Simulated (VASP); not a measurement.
Calculation: HSE06 screened hybrid, VASP's PBE PAW potentials (set 64) (plane waves; VASP 6.6.1).

VASP ran on this input.

KPOINTS:
```
Automatic mesh
0
Gamma
1 1 1
0 0 0
```

**INCAR**
```
! general
SYSTEM   = Al31BeAs32
PREC     = Normal
ENCUT    = 400   ! plane-wave cut-off (eV)
LREAL    = Auto
LASPH    = T
ISYM     = 0
NELECT   = 254.0

! electronic loop
EDIFF    = 1E-5   ! SCF stop (eV)
NELM     = 50
NELMIN   = 4
ALGO     = Normal   ! blocked Davidson
LMAXMIX  = 4

! smearing
ISMEAR   = 0   ! Gaussian
SIGMA    = 0.05   ! width (eV)

! functional
GGA      = PE   ! PBE
LHFCALC  = T
AEXX     = 0.25
HFSCREEN = 0.2   ! 1/Angstrom
PRECFOCK = Fast

! ions
ISIF     = 0

! output
LWAVE    = F
LCHARG   = F
```

**POSCAR**
```
Al31BeAs32
1.0
 11.4648462108   0.0000000000   0.0000000000
  0.0000000000  11.4648462108   0.0000000000
  0.0000000000   0.0000000000  11.4648462108
Al As Be
31 32 1
Cart
  5.7334596009   0.0013572670   0.0021349412
  8.5975412465   2.8666249670   0.0017068657
  8.5967213209  11.4622941039   2.8709665530
  0.0008020703  11.4638192117   0.0010331730
  2.8708984632   2.8680852628   0.0044932819
  5.7328775662   5.7316235975   0.0027287171
  8.5967872185   8.5953462444   0.0022636112
  2.8712002489   0.0032940303   2.8716167152
  5.7590851556   2.9073690344   2.9099023447
  8.5608391806   5.7095418760   2.9080420874
  5.7329521496  11.4646615442   5.7328675344
  8.5614456607   2.9044230963   5.7113276944
  8.5961883351   0.0007700582   8.5965669834
 11.4646677949   5.7302309626   0.0032486032
  2.8684008430   8.5966017356   0.0016648596
  0.0032098118   2.8683274050   2.8708036902
  2.9057077759   5.7541770733   2.9061982111
  5.7113073305   8.5598341951   2.9060884455
 11.4644012257   0.0001191209   5.7339095743
  2.9063785703   2.9050957618   5.7593560676
  8.5591228633   8.5567128185   5.7591973976
  2.8692123558  11.4630574942   8.5972358941
  5.7096622810   2.9029377625   8.5637250739
  8.5633494775   5.7526163041   8.5651547918
 11.4635175349   8.5955747205   2.8708968570
  0.0010197637   5.7320625291   5.7329073369
  2.9042737461   8.5610685704   5.7117441480
  0.0004061812   2.8669490083   8.5977763068
  2.9008191724   5.7115413418   8.5666505082
  5.7546586037   8.5613273079   8.5653087096
  0.0007407300   8.5964863592   8.5969626880
  7.1621905604   1.4438907560   1.4438422414
 10.0216169982   4.3033296813   1.4437162496
 10.0221284163   1.4440488780   4.3015999753
  1.4327114166   1.4339826365   1.4326604061
  4.3011969035   4.3012063000   1.4417777963
  7.1644778890   7.1656103166   1.4397690773
 10.0313140958  10.0331757312   1.4324162404
  4.3015286468   1.4441265398   4.3014154120
  7.0717437719   4.3974216535   4.3957812232
 10.0244578736   7.1659304334   4.3005396685
  7.1631496556   1.4426137212   7.1632772983
 10.0256240284   4.3014556283   7.1642406836
 10.0314062961   1.4333081114  10.0314430283
  1.4403143810   7.1639470460   1.4421449890
  4.3022832309  10.0261071032   1.4424010930
  1.4403451171   4.3015883397   4.3006019433
  4.3894247971   7.0774405577   4.3901884052
  7.1641652977  10.0255090096   4.3007724771
  1.4415758419   1.4425003408   7.1619767113
  4.3852783452   4.3939763365   7.0809667259
  7.0733395948   7.0756940809   7.0806738942
 10.0212796244  10.0249253240   7.1619859531
  4.3011691322   1.4427911970  10.0230366396
  7.1643246304   4.3004813044  10.0263252024
 10.0238782041   7.1641475191  10.0235487021
  1.4407120059  10.0264266009   4.3016148647
  1.4385745195   7.1665216881   7.1641038128
  4.3002361551  10.0267998218   7.1641261613
  1.4406943798   4.3027567508  10.0251412128
  4.2989545882   7.1664393350  10.0272244017
  7.1623287749  10.0264709320  10.0237941920
  1.4322883007  10.0332631082  10.0311367690
  5.7321106643   5.7279741019   5.7447376813
```

POTCAR, in this order: Al As Be (PBE.64 set). Program: vasp_gam. Read from the step before: WAVECAR.

What VASP printed:

OUTCAR:
```
 ion  position               nearest neighbor table
   1  0.500  0.000  0.000-  46 2.49  62 2.49  32 2.49  54 2.49
   2  0.750  0.250  0.000-  32 2.48  44 2.48  33 2.48  55 2.49
   3  0.750  1.000  0.250-  49 2.48  38 2.48  34 2.48  32 2.49
   4  0.000  1.000  0.000-  38 2.48  63 2.48  35 2.48  44 2.48
   5  0.250  0.250  0.000-  35 2.48  36 2.48  54 2.48  60 2.49
   6  0.500  0.500  0.000-  36 2.48  37 2.48  55 2.48  61 2.49
   7  0.750  0.750  0.000-  37 2.48  56 2.48  38 2.48  62 2.49
   8  0.250  0.000  0.250-  39 2.48  57 2.48  46 2.48  35 2.49
   9  0.502  0.254  0.254-  40 2.48  39 2.49  36 2.49  32 2.50
  10  0.747  0.498  0.254-  40 2.48  41 2.49  37 2.50  33 2.50
  11  0.500  1.000  0.500-  59 2.48  49 2.48  42 2.48  39 2.49
  12  0.747  0.253  0.498-  40 2.49  42 2.49  43 2.49  34 2.50
  13  0.750  0.000  0.750-  62 2.48  53 2.48  44 2.48  42 2.49
  14  1.000  0.500  0.000-  33 2.49  60 2.49  45 2.49  56 2.49
  15  0.250  0.750  0.000-  61 2.48  45 2.48  46 2.49  63 2.49
  16  0.000  0.250  0.250-  47 2.48  34 2.48  35 2.48  33 2.49
  17  0.253  0.502  0.253-  48 2.48  47 2.49  36 2.49  45 2.51
  18  0.498  0.747  0.253-  48 2.48  49 2.49  37 2.49  46 2.51
  19  1.000  0.000  0.500-  53 2.49  57 2.49  50 2.49  34 2.49
  20  0.254  0.253  0.502-  51 2.48  39 2.49  47 2.50  50 2.50
  21  0.747  0.746  0.502-  52 2.48  41 2.49  49 2.50  53 2.50
  22  0.250  1.000  0.750-  59 2.48  63 2.48  54 2.48  50 2.49
  23  0.498  0.253  0.747-  51 2.49  42 2.49  55 2.49  54 2.50
  24  0.747  0.502  0.747-  52 2.48  55 2.49  43 2.49  56 2.50
  25  1.000  0.750  0.250-  41 2.48  45 2.48  57 2.48  38 2.49
  26  0.000  0.500  0.500-  47 2.48  43 2.48  58 2.48  41 2.49
  27  0.253  0.747  0.498-  48 2.48  58 2.49  59 2.49  57 2.51
  28  0.000  0.250  0.750-  44 2.48  50 2.48  60 2.48  43 2.49
  29  0.253  0.498  0.747-  51 2.48  61 2.49  58 2.49  60 2.50
  30  0.502  0.747  0.747-  52 2.48  61 2.49  59 2.50  62 2.50
  31  0.000  0.750  0.750-  58 2.48  56 2.48  63 2.48  53 2.49
  32  0.625  0.126  0.126-   2 2.48   3 2.49   1 2.49   9 2.50
  33  0.874  0.375  0.126-   2 2.48  16 2.49  14 2.49  10 2.50
  34  0.874  0.126  0.375-  16 2.48   3 2.48  19 2.49  12 2.50
  35  0.125  0.125  0.125-   4 2.48   5 2.48  16 2.48   8 2.49
  36  0.375  0.375  0.126-   5 2.48   6 2.48  17 2.49   9 2.49
  37  0.625  0.625  0.126-   7 2.48   6 2.48  18 2.49  10 2.50
  38  0.875  0.875  0.125-   4 2.48   3 2.48   7 2.48  25 2.49
  39  0.375  0.126  0.375-   8 2.48  11 2.49   9 2.49  20 2.49
...
```

**OSZICAR**
```
       N       E                     dE             d eps       ncg     rms          rms(c)
DAV:   1    -0.349444143533E+03   -0.34944E+03   -0.21733E+01   368   0.992E+00    0.429E+01
DAV:   2    -0.349628254004E+03   -0.18411E+00   -0.71825E-01   400   0.191E+00    0.334E+01
DAV:   3    -0.349620871501E+03    0.73825E-02   -0.23468E-02   360   0.318E-01    0.207E+01
DAV:   4    -0.349609986629E+03    0.10885E-01   -0.10276E-02   360   0.186E-01    0.123E+01
DAV:   5    -0.349603477545E+03    0.65091E-02   -0.47980E-03   360   0.132E-01    0.729E+00
DAV:   6    -0.349601462973E+03    0.20146E-02   -0.18379E-03   360   0.816E-02    0.427E+00
DAV:   7    -0.349600896867E+03    0.56611E-03   -0.58272E-04   352   0.438E-02    0.246E+00
DAV:   8    -0.349600750032E+03    0.14683E-03   -0.21584E-04   376   0.223E-02    0.139E+00
DAV:   9    -0.349600722787E+03    0.27246E-04   -0.10950E-04   248   0.114E-02    0.815E-01
DAV:  10    -0.349600728496E+03   -0.57095E-05   -0.90815E-05   208   0.883E-03
   1 F= -.34960073E+03 E0= -.34959756E+03  d E =-.634098E-02
```

File OUTCAR:
```
------------------------ aborting loop because EDIFF is reached ----------------------------------------
  volume of cell :     1506.97
      direct lattice vectors                 reciprocal lattice vectors
    11.464846211  0.000000000  0.000000000     0.087223150  0.000000000  0.000000000
     0.000000000 11.464846211  0.000000000     0.000000000  0.087223150  0.000000000
     0.000000000  0.000000000 11.464846211     0.000000000  0.000000000  0.087223150
 POSITION                                       TOTAL-FORCE (eV/Angst)
 -----------------------------------------------------------------------------------
      5.73346      0.00136      0.00213         0.106060     -0.104208      0.091921
      8.59754      2.86662      0.00171         0.090411     -0.111274      0.109427
      8.59672     11.46229      2.87097         0.076070     -0.096926      0.103441
      0.00080     11.46382      0.00103         0.083885     -0.101588      0.093789
      2.87090      2.86809      0.00449         0.093064     -0.098906      0.082077
      5.73288      5.73162      0.00273         0.076915     -0.091823      0.086014
      8.59679      8.59535      0.00226         0.073950     -0.113591      0.089889
      2.87120      0.00329      2.87162         0.099578     -0.104803      0.107866
      5.75909      2.90737      2.90990         0.084722     -0.113005      0.107787
      8.56084      5.70954      2.90804         0.069815     -0.103415      0.115865
      5.73295     11.46466      5.73287         0.076986     -0.103338      0.087488
      8.56145      2.90442      5.71133         0.101753     -0.129836      0.129666
      8.59619      0.00077      8.59657         0.089517     -0.116646      0.103651
     11.46467      5.73023      0.00325         0.081313     -0.125738      0.089087
      2.86840      8.59660      0.00166         0.105918     -0.117417      0.089907
      0.00321      2.86833      2.87080         0.073673     -0.100957      0.101767
      2.90571      5.75418      2.90620         0.095375     -0.162187      0.103920
      5.71131      8.55983      2.90609         0.134291     -0.112490      0.104200
     11.46440      0.00012      5.73391         0.082520     -0.100859      0.115806
      2.90638      2.90510      5.75936         0.104591     -0.107139      0.093138
      8.55912      8.55671      5.75920         0.078359     -0.115038      0.089787
      2.86921     11.46306      8.59724         0.096970     -0.097554      0.088387
      5.70966      2.90294      8.56373         0.115234     -0.126434      0.114972
      8.56335      5.75262      8.56515         0.101914     -0.141962      0.114240
     11.46352      8.59557      2.87090         0.083588     -0.115689      0.109301
      0.00102      5.73206      5.73291         0.082879     -0.092982      0.087611
      2.90427      8.56107      5.71174         0.098748     -0.111144      0.150976
      0.00041      2.86695      8.59778         0.101028     -0.111259      0.103213
      2.90082      5.71154      8.56665         0.114274     -0.105295      0.086201
      5.75466      8.56133      8.56531         0.087543     -0.123103      0.087271
      0.00074      8.59649      8.59696         0.080939     -0.112286      0.088431
      7.16219      1.44389      1.44384        -0.088693      0.104424     -0.100726
     10.02162      4.30333      1.44372        -0.079099      0.113453     -0.101068
     10.02213      1.44405      4.30160        -0.083105      0.104706     -0.101443
      1.43271      1.43398      1.43266        -0.079661      0.102683     -0.085227
      4.30120      4.30121      1.44178        -0.094573      0.117662     -0.102868
      7.16448      7.16561      1.43977        -0.090033      0.108039     -0.105900
     10.03131     10.03318      1.43242        -0.080199      0.096043     -0.085186
      4.30153      1.44413      4.30142        -0.090899      0.080870     -0.092408
      7.07174      4.39742      4.39578        -0.072168      0.091792     -0.219798
     10.02446      7.16593      4.30054        -0.067089      0.101046     -0.084069
      7.16315      1.44261      7.16328        -0.100163      0.124115     -0.109787
     10.02562      4.30146      7.16424        -0.107668      0.129863     -0.113704
     10.03141      1.43331     10.03144        -0.090590      0.116999     -0.099957
      1.44031      7.16395      1.44214        -0.072853      0.116284     -0.082581
      4.30228     10.02611      1.44240        -0.104667      0.092637     -0.085422
      1.44035      4.30159      4.30060        -0.088609      0.116582     -0.095266
      4.38942      7.07744      4.39019        -0.202860      0.234480     -0.213291
      7.16417     10.02551      4.30077        -0.083884      0.115179     -0.097245
      1.44158      1.44250      7.16198        -0.091940      0.106209     -0.098679
      4.38528      4.39398      7.08097        -0.191052      0.092840     -0.091806
      7.07334      7.07569      7.08067        -0.073238      0.242665     -0.092693
     10.02128     10.02493      7.16199        -0.082358      0.102745     -0.106245
      4.30117      1.44279     10.02304        -0.092557      0.105721     -0.091477
      7.16432      4.30048     10.02633        -0.104856      0.131655     -0.116983
     10.02388      7.16415     10.02355        -0.091404      0.109442     -0.096108
      1.44071     10.02643      4.30161        -0.074873      0.089825     -0.106837
      1.43857      7.16652      7.16410        -0.097330      0.105741     -0.102291
      4.30024     10.02680      7.16413        -0.094074      0.110931     -0.097984
      1.44069      4.30276     10.02514        -0.096230      0.111986     -0.091258
      4.29895      7.16644     10.02722        -0.082562      0.100423     -0.069898
      7.16233     10.02647     10.02379        -0.092127      0.102743     -0.089537
      1.43229     10.03326     10.03114        -0.079100      0.094784     -0.087825
      5.73211      5.72797      5.74474         0.178631     -0.205669      0.188467
 -----------------------------------------------------------------------------------
    total drift:                                0.006197     -0.045136      0.049235
  FREE ENERGIE OF THE ION-ELECTRON SYSTEM (eV)
  ---------------------------------------------------
  free  energy   TOTEN  =      -349.6007284963 eV

  energy  without entropy=     -349.5943875206  energy(sigma->0) =     -349.59755801

  exchange ACFDT corr.  =         0.00000000  see jH, gK, PRB 81, 115126
```
(Selected blocks of OUTCAR.)

The cell is charged, with a uniform compensating background. The supercell is sampled at Γ alone, which is coarse: total energies, pressure and levels can be off, energies of defects by several tenths of an eV.

The cell is a supercell with a defect, built from AlAs (zinc blende): Be_Al, charge +1. The cell's shape comes from a PBE relaxation. The run is not spin-polarised, so no state with unpaired spins was tried.
